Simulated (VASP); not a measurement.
These are PBE GGA, VASP's PBE PAW potentials (set 64) (plane waves; VASP 6.6.1) values and carry that method's errors.

VASP input:

**POSCAR**
```
Al(111) slab
1
    2.8537174425     0.0000000000     0.0000000000
   -1.4268587212     2.4713918374     0.0000000000
    0.0000000000     0.0000000000    28.9275894997
Al
6
Direct
  0.3333330000   0.6666670000   0.2985505743
  0.0000000000   0.0000000000   0.3792819886
  0.6666670000   0.3333330000   0.4595660933
  0.3333330000   0.6666670000   0.5404339067
  0.0000000000   0.0000000000   0.6207180114
  0.6666670000   0.3333330000   0.7014494257
```

**INCAR**
```
ALGO  =  Normal
DIPOL  =  0.5 0.5 0.5
EDIFF  =  1E-6
ENCUT  =  400
GGA  =  PE
IDIPOL  =  3
ISMEAR  =  1
LASPH  =  T
LCHARG  =  F
LDIPOL  =  T
LORBIT  =  11
LREAL  =  F
LVHAR  =  T
LWAVE  =  F
NELM  =  100
NELMIN  =  4
PREC  =  Normal
SIGMA  =  0.1
SYSTEM  =  Al(111) slab
```

### KPOINTS
```
Automatic mesh
0
gamma
 11 11 1
0 0 0
```

POTCAR, in this order: Al (PBE.64 set). Program: vasp_std. Read from the step before: WAVECAR.

Task: Predict the energy per atom (σ→0), band gap (on the k-mesh).

Result: 
energy per atom (σ→0): -3.624 eV/atom
band gap (on the k-mesh): none (metal, semimetal or under 0.01 eV)

File OSZICAR:
```
       N       E                     dE             d eps       ncg     rms          rms(c)
DAV:   1    -0.217474546667E+02   -0.21747E+02   -0.25737E-04   467   0.839E-02    0.183E-02
DAV:   2    -0.217476073375E+02   -0.15267E-03   -0.20027E-03   525   0.232E-01    0.353E-02
DAV:   3    -0.217473932396E+02    0.21410E-03   -0.85185E-04   554   0.159E-01    0.117E-03
DAV:   4    -0.217473954258E+02   -0.21862E-05   -0.22317E-05   462   0.215E-02    0.136E-03
DAV:   5    -0.217473955279E+02   -0.10206E-06   -0.10083E-06   424   0.525E-03
   1 F= -.21747396E+02 E0= -.21745287E+02  d E =-.632516E-02
```

The cell is a thin slab with vacuum, built from Al (fcc): (111) face.
